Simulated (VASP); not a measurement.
All values below come from LDA (Ceperley-Alder, Perdew-Zunger), VASP's LDA PAW potentials (set 64) (plane waves; VASP).

VASP input:

File POSCAR:
```
Li2S
1.0
  0.0000000000   2.7838676737   2.7838676737
  2.7838676737   0.0000000000   2.7838676737
  2.7838676737   2.7838676737   0.0000000000
Li S
2 1
Cart
  1.3919338369   1.3919338369   1.3919338369
  4.1758015106   4.1758015106   4.1758015106
  0.0000000000   0.0000000000   0.0000000000
```

### INCAR
```
SYSTEM = Li2S
PREC = Accurate
ENCUT = 620
EDIFF = 1E-6
NELM = 100
ALGO = Normal
LREAL = .FALSE.
LASPH = .TRUE.
ISMEAR = 0
SIGMA = 0.05
LWAVE = .FALSE.
LCHARG = .FALSE.
IBRION = 2
ISIF = 3
NSW = 40
EDIFFG = -0.02
```

File KPOINTS:
```
Automatic mesh
0
Gamma
7 7 7
0 0 0
```

POTCAR, in this order: Li_sv S (LDA.64 set). Program: vasp_std.

Output of the run:

**OUTCAR**
```
 ion  position               nearest neighbor table
   1  0.250  0.250  0.250-   3 2.41   3 2.41   3 2.41   3 2.41
   2  0.750  0.750  0.750-   3 2.41   3 2.41   3 2.41   3 2.41
   3  0.000  0.000  0.000-   1 2.41   2 2.41   2 2.41   2 2.41   2 2.41   1 2.41   1 2.41   1 2.41
  LATTYP: Found a face centered cubic cell.
 ALAT       =     5.5677353474
 Subroutine PRICEL returns:
 Original cell was already a primitive cell.
 Subroutine GETGRP returns: Found 48 space group operations
The static configuration has the point symmetry O_h .
The dynamic configuration has the point symmetry O_h .
 Subroutine INISYM returns: Found 48 space group operations
 Subroutine IBZKPT returns following result:
 Found     20 irreducible k-points:

 Following reciprocal coordinates:
            Coordinates               Weight
  0.000000  0.000000  0.000000      1.000000
  0.142857  0.000000  0.000000      8.000000
  0.285714  0.000000  0.000000      8.000000
  0.428571  0.000000  0.000000      8.000000
  0.142857  0.142857  0.000000      6.000000
  0.285714  0.142857  0.000000     24.000000
  0.428571  0.142857  0.000000     24.000000
 -0.428571  0.142857  0.000000     24.000000
 -0.285714  0.142857  0.000000     24.000000
 -0.142857  0.142857  0.000000     12.000000
  0.285714  0.285714  0.000000      6.000000
  0.428571  0.285714  0.000000     24.000000
 -0.428571  0.285714  0.000000     24.000000
 -0.285714  0.285714  0.000000     12.000000
  0.428571  0.428571  0.000000      6.000000
 -0.428571  0.428571  0.000000     12.000000
  0.428571  0.285714  0.142857     24.000000
 -0.428571  0.285714  0.142857     48.000000
 -0.428571  0.428571  0.142857     24.000000
 -0.285714  0.428571  0.142857     24.000000
   k-points           NKPTS =     20   k-points in BZ     NKDIM =     20   number of bands    NBANDS=     10
   number of dos      NEDOS =    301   number of ions     NIONS =      3
   total plane-waves  NPLWV =  32768
   dimension x,y,z NGX =    32 NGY =   32 NGZ =   32
   dimension x,y,z NGXF=    64 NGYF=   64 NGZF=   64
   ions per type =               2   1
   PREC   = accura    normal or accurate (medium, high low for compatibility)
   ISTART =      0    job   : 0-new  1-cont  2-samecut
   ICHARG =      2    charge: 1-file 2-atom 10-const
   ISPIN  =      1    spin polarized calculation?
   LNONCOLLINEAR =      F non collinear calculations
   LSORBIT =      F    spin-orbit coupling
   INIWAV =      1    electr: 0-lowe 1-rand  2-diag
   ENCUT  =  620.0 eV  45.57 Ry    6.75 a.u.   7.99  7.99  7.99*2*pi/ulx,y,z
   NELM   =    100;   NELMIN=  2; NELMDL= -5     # of ELM steps
   EDIFF  = 0.1E-05   stopping-criterion for ELM
   LREAL  =      F    real-space projection
   NLSPLINE    = F    spline interpolate recip. space projectors
   LMAXMIX     =    2 max onsite mixed and CHGCAR
   VOSKOWN=      0    Vosko Wilk Nusair interpolation
   EDIFFG = -.2E-01   stopping-criterion for IOM
   NSW    =     40    number of steps for IOM
   NBLOCK =      1;   KBLOCK =     40    inner block; outer block
   IBRION =      2    ionic relax: 0-MD 1-quasi-New 2-CG
   NFREE  =      1    steps in history (QN), initial steepest desc. (CG)
   ISIF   =      3    stress and relaxation
   ISYM   =      2    0-nonsym 1-usesym 2-fastsym
   TEIN   =    0.0    initial temperature
   TEBEG  =    0.0;   TEEND  =   0.0 temperature during run
   SMASS  =  -3.00    Nose mass-parameter (am)
   PSTRESS=    0.0 pullay stress
   NELECT =      12.0000    total number of electrons
   EFERMI =   0.00;   METHOD = LEGACY
   ISMEAR =     0;   SIGMA  =   0.05  broadening in eV -4-tet -1-fermi 0-gaus
   IALGO  =     38    algorithm
   LDIAG  =      T    sub-space diagonalisation (order eigenvalues)
   IMIX   =      4    mixing-type and parameters
     AMIX     =   0.40;   BMIX     =  1.00
...
```

OSZICAR:
```
       N       E                     dE             d eps       ncg     rms          rms(c)
DAV:   1     0.457132218307E+02    0.45713E+02   -0.64586E+03   400   0.132E+03
DAV:   2    -0.677064582311E+01   -0.52484E+02   -0.49553E+02   508   0.222E+02
DAV:   3    -0.130518874097E+02   -0.62812E+01   -0.62620E+01   666   0.611E+01
DAV:   4    -0.133464803510E+02   -0.29459E+00   -0.29430E+00   622   0.139E+01
DAV:   5    -0.133505406492E+02   -0.40603E-02   -0.40599E-02   618   0.164E+00    0.404E+00
DAV:   6    -0.130485704142E+02    0.30197E+00   -0.63667E-01   430   0.354E+00    0.301E+00
DAV:   7    -0.130155823434E+02    0.32988E-01   -0.17728E-01   598   0.196E+00    0.170E+00
DAV:   8    -0.130143021965E+02    0.12801E-02   -0.20577E-02   488   0.105E+00    0.521E-01
DAV:   9    -0.130137871446E+02    0.51505E-03   -0.19307E-03   512   0.240E-01    0.199E-01
DAV:  10    -0.130138769587E+02   -0.89814E-04   -0.17712E-04   470   0.957E-02    0.549E-02
DAV:  11    -0.130138776677E+02   -0.70904E-06   -0.85705E-06   606   0.287E-02
   1 F= -.13013878E+02 E0= -.13013878E+02  d E =-.130139E+02
```

**OUTCAR**
```
------------------------ aborting loop because EDIFF is reached ----------------------------------------
  FORCE on cell =-STRESS in cart. coord.  units (eV):
  Direction    XX          YY          ZZ          XY          YZ          ZX
  --------------------------------------------------------------------------------------
  Total       -0.0408421     -0.0408421     -0.0408421     -0.0000000      0.0000000      0.0000000
  in kB       -1.5165005     -1.5165005     -1.5165005     -0.0000000      0.0000000      0.0000000
  external PRESSURE =      -1.5165005 kB  Pullay stress =       0.0000000 kB
  volume of cell :       43.15
      direct lattice vectors                 reciprocal lattice vectors
     0.000000000  2.783867674  2.783867674    -0.179606238  0.179606238  0.179606238
     2.783867674  0.000000000  2.783867674     0.179606238 -0.179606238  0.179606238
     2.783867674  2.783867674  0.000000000     0.179606238  0.179606238 -0.179606238
 POSITION                                       TOTAL-FORCE (eV/Angst)
 -----------------------------------------------------------------------------------
      1.39193      1.39193      1.39193         0.000000      0.000000      0.000000
      4.17580      4.17580      4.17580        -0.000000     -0.000000     -0.000000
      0.00000      0.00000      0.00000         0.000000      0.000000     -0.000000
 -----------------------------------------------------------------------------------
    total drift:                                0.000000     -0.000000      0.000000
  FREE ENERGIE OF THE ION-ELECTRON SYSTEM (eV)
  ---------------------------------------------------
  free  energy   TOTEN  =       -13.0138776677 eV

  energy  without entropy=      -13.0138776677  energy(sigma->0) =      -13.01387767

 reached required accuracy - stopping structural energy minimisation
```
(Selected blocks of OUTCAR.)

The compound is Li2S in the antifluorite structure. It was relaxed first, which changed the volume by -8 %.
